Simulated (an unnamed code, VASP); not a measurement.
# CeGa2Au2: VASP beside the unnamed code

```
Au Ga Ce
1.0
     0.00000    4.46435    0.00000
     4.46435    0.00000    0.00000
     2.23218    2.23218   -5.28375
Au Ga Ce
2 2 1
Cartesian
  2.2322 4.4644 -2.6419
  4.4644 2.2322 -2.6419
  2.2322 2.2322 -1.2444
  4.4644 4.4644 -4.0394
  0.0000 0.0000 0.0000
```

The cell was built by a generator and needn't be a form met in nature.

Alike in both runs: functional PBE; k mesh 6 × 6 × 6; no spin polarisation.

The unnamed code relaxed the structure, and its values are those at the end. VASP's run is a single point on that final structure, the one shown.

```csv
,VASP,unnamed code
version,VASP 6.6.1,unnamed code
potentials or method,"VASP PAW PBE potentials, release 64 (Au, Ga_d, Ce)",PAW plane waves
plane-wave cutoff (eV),520,420
occupations,"fermi-dirac, width 0.1 eV",fermi-dirac
valence electrons in the cell,60,76
```

|  | VASP | unnamed code | unnamed code less VASP |
| --- | --- | --- | --- |
| pressure (GPa) | -1.7 | -1.6 | +0.07 |

The two sets of potentials don't hold the same shells in valence. The unnamed code warned: «stress_scf_threshold_loose».

Caveats: without U or exact exchange the f levels are misplaced, which can close gaps and shift moments and volumes. Spin polarisation is off, so any magnetic state and its effect on volume and gap are missing. Spin-orbit coupling is left out, which matters for the levels of Au, Ce.

How long it took:

|  | VASP | unnamed code |
| --- | --- | --- |
| wall time | not given | 39 s |
| run on | 1 core | 2 threads |
| processor | AMD EPYC 7R13 (Zen 3) | Arm Neoverse V2 |
| launch command | `mpirun -np 1 vasp_std > vasp.out` | `dft run input.yaml --threads 2 --pin off --max-ram 3584MiB --backend cpu --events-out ev --progress --plain --runs-dir out` |

Each run was timed once on a host shared with other jobs, which can slow it. The unnamed code's time covers its whole relaxation, of 5 steps. The unnamed code was a development build. These times show the scale of the cost.
